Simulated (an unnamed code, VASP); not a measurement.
# Mo (100) in two plane-wave programs, part 2 of 2

One calculation is typed for both programs; each brings its own data sets. How far apart do they land? Of the first pair: The structure shown is the start of the unnamed-code relaxation below; VASP solves that cell, so the two are compared at the walk's first step.

VASP 6.6.1 and the unnamed code.

So far: The structure; the unnamed code: relaxation, PBEsol; VASP: single point, PBEsol, start cell, pair 1.

## (3) VASP: single point, PBEsol, start cell, pair 1 (continued)

Level of this step: PBEsol; plane waves and PAW (Mo_sv) (VASP).

Numbers of over 12 decimals in the logs are rounded to 6 here.

OUTCAR, selected parts (step 3):

```text
ion  position               nearest neighbor table
   1  0.000  0.000  0.370-   2 2.73   2 2.73   2 2.73   2 2.73   3 3.15
   2  0.500  0.500  0.435-   1 2.73   1 2.73   1 2.73   1 2.73   3 2.73   3 2.73   3 2.73   3 2.73
                             4 3.15
   3  0.000  0.000  0.500-   2 2.73   4 2.73   2 2.73   4 2.73   2 2.73   4 2.73   2 2.73   4 2.73
                             1 3.15   5 3.15
   4  0.500  0.500  0.565-   5 2.73   5 2.73   5 2.73   5 2.73   3 2.73   3 2.73   3 2.73   3 2.73
                             2 3.15
   5  0.000  0.000  0.630-   4 2.73   4 2.73   4 2.73   4 2.73   3 3.15

  LATTYP: Found a simple tetragonal cell.
 ALAT       =     3.1500000000
 C/A-ratio  =     7.7142857143

 Subroutine GETGRP returns: Found 16 space group operations
 (whereof 16 operations were pure point group operations)

The static configuration has the point symmetry D_4h.

 Found     21 irreducible k-points:

   k-points           NKPTS =     21   k-points in BZ     NKDIM =     21   number of bands    NBANDS=     43

   dimension x,y,z NGX =    24 NGY =   24 NGZ =  160
   dimension x,y,z NGXF=    48 NGYF=   48 NGZF=  320

   ENCUT  =  400.0 eV  29.40 Ry    5.42 a.u.   5.14  5.14 39.63*2*pi/ulx,y,z

   NELECT =      70.0000    total number of electrons

 k-points in reciprocal lattice and weights: Automatic mesh
   0.00000000  0.00000000  0.00000000       0.010
   0.10000000  0.00000000  0.00000000       0.040
   0.20000000  0.00000000  0.00000000       0.040
   0.30000000  0.00000000  0.00000000       0.040
   0.40000000  0.00000000  0.00000000       0.040
   0.50000000  0.00000000  0.00000000       0.020
   0.10000000  0.10000000  0.00000000       0.040
   0.20000000  0.10000000  0.00000000       0.080
   0.30000000  0.10000000  0.00000000       0.080
[...]
0.50000000  0.40000000  0.00000000       0.040
   0.50000000  0.50000000  0.00000000       0.010

 dipolmoment           0.000000      0.000000     -0.000000 electrons x Angstroem

 average (electrostatic) potential at core
       1 -79.9709       2 -80.0442       3 -80.2323       4 -80.0442       5 -79.9709

 E-fermi :   1.3438

 k-point     1 :       0.0000    0.0000    0.0000
  band No.  band energies     occupation
    ...
     35       1.2635      1.38154
     36       1.2782      1.31664
     37       1.3383      1.02772
     38       1.3383      1.02772
     39       1.4109      0.67675
     40       2.4446      0.00003
     41       2.6630      0.00000
     42       2.7776      0.00000
     43       2.7776      0.00000

 k-point     2 :       0.1000    0.0000    0.0000
  band No.  band energies     occupation
    ...
     33       0.7583      1.99429
     34       0.7883      1.99229
     35       0.8502      1.98574
     36       1.2571      1.40825
     37       1.3262      1.08774
     38       1.9347      0.00542
     39       1.9556      0.00439
     40       2.0770      0.00131
     41       2.3948      0.00005
     42       2.7508      0.00000
    ...

 k-point     3 :       0.2000    0.0000    0.0000
  band No.  band energies     occupation
    ...
     31      -0.0781      2.00000
     32       0.5559      1.99924
     33       0.5585      1.99922
     34       0.5828      1.99901
     35       0.6255      1.99848
     36       1.7185      0.04612
     37       1.7492      0.03411
     38       1.8851      0.00888
     39       2.1314      0.00076
     40       2.3442      0.00009
    ...

  Total      -10.3846849    -10.3846849     -7.3276188      0.0000000     -0.0000000      0.0000000
  in kB      -69.0043589    -69.0043589    -48.6907061      0.0000000     -0.0000000      0.0000000
  external PRESSURE =     -62.2331413 kB  Pullay stress =       0.0000000 kB

  energy-cutoff  :      400.00
  volume of cell :      241.12
      direct lattice vectors                 reciprocal lattice vectors
     3.150000000  0.000000000  0.000000000     0.317460317  0.000000000  0.000000000
     0.000000000  3.150000000  0.000000000     0.000000000  0.317460317  0.000000000
     0.000000000  0.000000000 24.300000000     0.000000000  0.000000000  0.041152263

 POSITION                                       TOTAL-FORCE (eV/Angst)
 -----------------------------------------------------------------------------------
      0.00000      0.00000      9.00000         0.000000      0.000000      1.683189
      1.57500      1.57500     10.57500         0.000000     -0.000000     -1.187440
      0.00000      0.00000     12.15000         0.000000      0.000000      0.000000
      1.57500      1.57500     13.72500        -0.000000     -0.000000      1.187440
      0.00000      0.00000     15.30000         0.000000      0.000000     -1.683189
 -----------------------------------------------------------------------------------
    total drift:                                0.000000     -0.000000     -0.000000

  FREE ENERGIE OF THE ION-ELECTRON SYSTEM (eV)
  ---------------------------------------------------
  free  energy   TOTEN  =       -54.1135656077 eV

  energy  without entropy=      -53.8762348519  energy(sigma->0) =      -53.99490023

 vacuum level on the upper side and lower side of the slab         5.416         5.416

 total charge
# of ion       s       p       d       tot
------------------------------------------
    1        2.343   6.074   3.883  12.300
    2        2.384   6.196   3.905  12.486
    3        2.379   6.203   3.903  12.485
    4        2.384   6.196   3.905  12.486
    5        2.343   6.074   3.883  12.300
--------------------------------------------------
tot         11.834  30.743  19.480  62.057

[... 3 further parts left out ...]
```

## (4) Comparison

Known differences besides the potentials themselves: the cutoff is 420 eV in the unnamed code and 400 eV in VASP; the unnamed code makes its cores anew for this functional, VASP keeps those of its PBE data sets. Total energies have different zeros and are not compared.

Forces (eV/Å; atoms numbered as in POSCAR):

```csv
atom,"unnamed code x, y, z","VASP x, y, z"
Mo1,"0.000, 0.000, 1.709","0.000, 0.000, 1.683"
Mo2,"0.000, 0.000, -1.178","0.000, 0.000, -1.187"
Mo3,"0.000, 0.000, 0.000","0.000, 0.000, 0.000"
Mo4,"0.000, 0.000, 1.178","0.000, 0.000, 1.187"
Mo5,"0.000, 0.000, -1.709","0.000, 0.000, -1.683"
```

The forces differ by 9.9 meV/Å r.m.s., which is 1.3 % of the r.m.s. force of 0.752 eV/Å (both taken over all components). Where the cell holds vacuum, a pressure given here is an average over it and none of the material.

## (5) the unnamed code: relaxation, PBEsol

This run makes the geometry at which the two programs are then compared.

The structure compared here is the end of the unnamed-code relaxation.

This is the run of step 2 again, met here at its other cell.

## (6) VASP: single point, PBEsol, relaxed atoms in a fixed cell, pair 2

The same cell, functional, mesh and smearing now go to VASP, with its own data sets.

INCAR reads:

```
SYSTEM = Mo
PREC = Accurate
ENCUT = 400
EDIFF = 1E-06
NELM = 120
ISMEAR = -1
SIGMA = 0.1
LREAL = .FALSE.
ALGO = Normal
GGA = PS
NBANDS = 43
LASPH = .TRUE.
LORBIT = 11
LWAVE = .FALSE.
LCHARG = .FALSE.
ISIF = 2
LDIPOL = .TRUE.
IDIPOL = 3
DIPOL = 0.5 0.5 0.498
LVHAR = .TRUE.
GGA_COMPAT = .FALSE.
NELMDL = -8
KPAR = 4
```

POSCAR reads:

```
Mo
1.0
    3.1500000000      0.0000000000      0.0000000000
    0.0000000000      3.1500000000      0.0000000000
    0.0000000000      0.0000000000     24.3000000000
Mo
5
Direct
    0.0000000000      0.0000000000      0.3703703704
    0.5000000000      0.5000000000      0.4351851852
    0.0000000000      0.0000000000      0.4972629359
    0.5000000000      0.5000000000      0.5640571682
    0.0000000000      0.0000000000      0.6194832829
```

KPOINTS reads:

```
Automatic mesh
0
Gamma
10 10 1
0 0 0
```

Potentials, in the order of the species: Mo_sv (PBE family, release 64).

The run is started by

```bash
$ mpirun -np 4 vasp_std
```

Log:

```text
[banner, memory and clock lines left out]
running    4 mpi-ranks, on    1 nodes
[...]
[... a notice as in an earlier step ...]

 LDA part: xc-table for (Slater+PW92), standard interpolation
 POSCAR, INCAR and KPOINTS ok, starting setup
[...]
entering main loop
       N       E                     dE             d eps       ncg     rms          rms(c)
DAV:   1     0.572874926775E+03    0.57287E+03   -0.41591E+04  2542   0.120E+03
DAV:   2    -0.383864385464E+02   -0.61126E+03   -0.59877E+03  2083   0.393E+02
DAV:   3    -0.592420102626E+02   -0.20856E+02   -0.20240E+02  2362   0.605E+01
DAV:   4    -0.599263571326E+02   -0.68435E+00   -0.67368E+00  2324   0.843E+00
[...]
DAV:  33    -0.543299258807E+02   -0.32274E-05   -0.89890E-07  1289   0.298E-03    0.315E-03
DAV:  34    -0.543299271282E+02   -0.12475E-05   -0.30103E-07  1090   0.206E-03    0.251E-03
DAV:  35    -0.543299274597E+02   -0.33142E-06   -0.17504E-07  1068   0.146E-03
   1 F= -.54329927E+02 E0= -.54221027E+02  d E =-.217802E+00
```

From OUTCAR (step 6):

```text
  Total       -7.0566721     -7.0566721     -2.3668584      0.0000000      0.0000000      0.0000000
  in kB      -46.8903138    -46.8903138    -15.7273471      0.0000000      0.0000000      0.0000000
  external PRESSURE =     -36.5026582 kB  Pullay stress =       0.0000000 kB

 POSITION                                       TOTAL-FORCE (eV/Angst)
 -----------------------------------------------------------------------------------
      0.00000      0.00000      9.00000         0.000000      0.000000      1.320710
      1.57500      1.57500     10.57500         0.000000      0.000000     -1.356962
      0.00000      0.00000     12.08349         0.000000      0.000000     -0.003153
      1.57500      1.57500     13.70659        -0.000000     -0.000000     -0.001948
      0.00000      0.00000     15.05344         0.000000      0.000000      0.041353
 -----------------------------------------------------------------------------------
    total drift:                                0.000000     -0.000000      0.000889

  FREE ENERGIE OF THE ION-ELECTRON SYSTEM (eV)
  ---------------------------------------------------
  free  energy   TOTEN  =       -54.3299274597 eV

  energy  without entropy=      -54.1121255782  energy(sigma->0) =      -54.22102652

[... 2 parts as in an earlier step ...]

[... 1 further part left out ...]
[key lines of the parts left out:]
E-fermi :   1.3503
```

## (7) Differences

The two programs side by side:

```csv
quantity,unnamed code,VASP,difference
"work function, lower of the two faces (eV)",4.00,4.00,0.00
"work function, higher of the two faces (eV)",4.09,4.09,0.00
```

Forces (eV/Å; atoms numbered as in POSCAR):

```csv
atom,"unnamed code x, y, z","VASP x, y, z"
Mo1,"0.000, 0.000, 1.347","0.000, 0.000, 1.321"
Mo2,"0.000, 0.000, -1.343","0.000, 0.000, -1.357"
Mo3,"0.000, 0.000, -0.009","0.000, 0.000, -0.003"
Mo4,"0.000, 0.000, 0.006","0.000, 0.000, -0.002"
Mo5,"0.000, 0.000, 0.000","0.000, 0.000, 0.041"
```

The forces differ by 13 meV/Å r.m.s., which is 2.7 % of the r.m.s. force of 0.489 eV/Å (both taken over all components). Where the cell holds vacuum, a pressure given here is an average over it and none of the material.

## (8) Results

```json
{
  "r.m.s. force difference (single point, PBEsol, start cell, pair 1)": "1.3 % of the r.m.s. force",
  "r.m.s. force difference (single point, PBEsol, relaxed atoms in a fixed cell, pair 2)": "2.7 % of the r.m.s. force"
}
```

The r.m.s. force difference is 2.7 % of the r.m.s. force (single point, PBEsol, relaxed atoms in a fixed cell, pair 2), within the 3 % picked in this series as the mark of a large difference. How closely two codes agree says nothing of how well the functional describes the real material.

[Lines on the potential files, build, host, timing and source positions are cut from VASP's logs without a mark.]

[Logs are printed without paths, hosts, clocks, repeated set-up lines and the standing remarks that a program may print on its own settings, such as how far it seeks lower states.]

[Hosts, paths, dates, database ids (printed as entryN), source tags and the programs' standing remarks are cut or masked in the printed files.]

[VASP runs that did not converge can be left out without a line of their own.]
